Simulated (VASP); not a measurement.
All values below come from LDA (Ceperley-Alder, Perdew-Zunger), VASP's LDA PAW potentials (set 64) (plane waves; VASP).

Input for VASP

**INCAR**
```
# general
SYSTEM = BN
PREC   = Accurate
ENCUT  = 400   # plane-wave cut-off (eV)
LREAL  = .FALSE.   # projection in real space or not
LASPH  = .TRUE.   # aspherical one-centre terms

# electronic loop
EDIFF  = 1E-6   # SCF stop (eV)
NELM   = 100
ALGO   = Normal   # blocked Davidson

# smearing
ISMEAR = -1   # Fermi-Dirac
SIGMA  = 0.01

# ions
ISIF   = 2   # forces and stress, cell fixed

# output
LWAVE  = .FALSE.
LCHARG = .FALSE.
```

File KPOINTS:
```
Automatic mesh
0
Gamma
12 12 12
0 0 0
```

### POSCAR
```
BN
1
    0.0000000000     1.8443730000     1.8443730000
    1.8443730000     0.0000000000     1.8443730000
    1.8443730000     1.8443730000     0.0000000000
B N
1 1
Direct
 -0.0049540000   0.0110640000   0.0068020000
  0.2549540000   0.2389360000   0.2431980000
```

POTCAR, in this order: B N (LDA.64 set). Program: vasp_std.

Output of the run:

### OUTCAR
```
 ion  position               nearest neighbor table
   1  0.995  0.011  0.007-   2 1.54   2 1.58   2 1.63   2 1.65
   2  0.255  0.239  0.243-   1 1.54   1 1.58   1 1.63   1 1.65
  LATTYP: Found a face centered cubic cell.
 ALAT       =     3.6887460000
 Subroutine PRICEL returns:
 Original cell was already a primitive cell.
 Subroutine GETGRP returns: Found  1 space group operations
The static configuration has the point symmetry C_1 .
The dynamic configuration has the point symmetry C_1 .
 Subroutine INISYM returns: Found  1 space group operations
 Subroutine IBZKPT returns following result:
 Found    868 irreducible k-points:

 Following reciprocal coordinates:
            Coordinates               Weight
  0.000000  0.000000  0.000000      1.000000
  0.083333  0.000000  0.000000      2.000000
  0.000000  0.083333  0.000000      2.000000
  0.000000  0.000000  0.083333      2.000000
  0.083333  0.083333  0.083333      2.000000
  0.166667  0.000000  0.000000      2.000000
  0.000000  0.166667  0.000000      2.000000
  0.000000  0.000000  0.166667      2.000000
  0.166667  0.166667  0.166667      2.000000
...
```

OSZICAR:
```
       N       E                     dE             d eps       ncg     rms          rms(c)
DAV:   1    -0.159278983199E+01   -0.15928E+01   -0.45200E+03 15384   0.798E+02
DAV:   2    -0.202024102431E+02   -0.18610E+02   -0.18001E+02 19144   0.122E+02
DAV:   3    -0.202878895339E+02   -0.85479E-01   -0.85479E-01 16568   0.103E+01
DAV:   4    -0.202879538385E+02   -0.64305E-04   -0.64305E-04 19120   0.255E-01
DAV:   5    -0.202879538579E+02   -0.19434E-07   -0.19434E-07 15688   0.331E-03    0.627E+00
DAV:   6    -0.193822067768E+02    0.90575E+00   -0.38326E+00 14088   0.136E+01    0.303E+00
DAV:   7    -0.192920300673E+02    0.90177E-01   -0.68341E-02 18456   0.233E+00    0.177E+00
DAV:   8    -0.192619896501E+02    0.30040E-01   -0.56498E-02 15744   0.184E+00    0.151E-01
DAV:   9    -0.192618159180E+02    0.17373E-03   -0.57854E-04 14464   0.240E-01    0.744E-02
DAV:  10    -0.192617984240E+02    0.17494E-04   -0.58773E-05 19112   0.878E-02    0.138E-02
DAV:  11    -0.192617989409E+02   -0.51688E-06   -0.16033E-06 11600   0.103E-02
   1 F= -.19261799E+02 E0= -.19261799E+02  d E =-.193538E-13
```

File OUTCAR:
```
------------------------ aborting loop because EDIFF is reached ----------------------------------------
  FORCE on cell =-STRESS in cart. coord.  units (eV):
  Direction    XX          YY          ZZ          XY          YZ          ZX
  --------------------------------------------------------------------------------------
  Total       -2.7065627     -2.6864291     -2.6888248     -0.0055477     -0.0673115      0.0539550
  in kB     -345.5830326   -343.0123125   -343.3182041     -0.7083514     -8.5945600      6.8891498
  external PRESSURE =    -343.9711831 kB  Pullay stress =       0.0000000 kB
  volume of cell :       12.55
      direct lattice vectors                 reciprocal lattice vectors
     0.000000000  1.844373000  1.844373000    -0.271094838  0.271094838  0.271094838
     1.844373000  0.000000000  1.844373000     0.271094838 -0.271094838  0.271094838
     1.844373000  1.844373000  0.000000000     0.271094838  0.271094838 -0.271094838
  FREE ENERGIE OF THE ION-ELECTRON SYSTEM (eV)
  ---------------------------------------------------
  free  energy   TOTEN  =       -19.2617989409 eV

  energy  without entropy=      -19.2617989409  energy(sigma->0) =      -19.26179894
```
(Selected blocks of OUTCAR.)

At this cut-off the stress carries a Pulay error, which pulls relaxed volumes low.

The structure is a typed BN crystal. The cell was not relaxed at this level, atoms are displaced from their ideal sites.
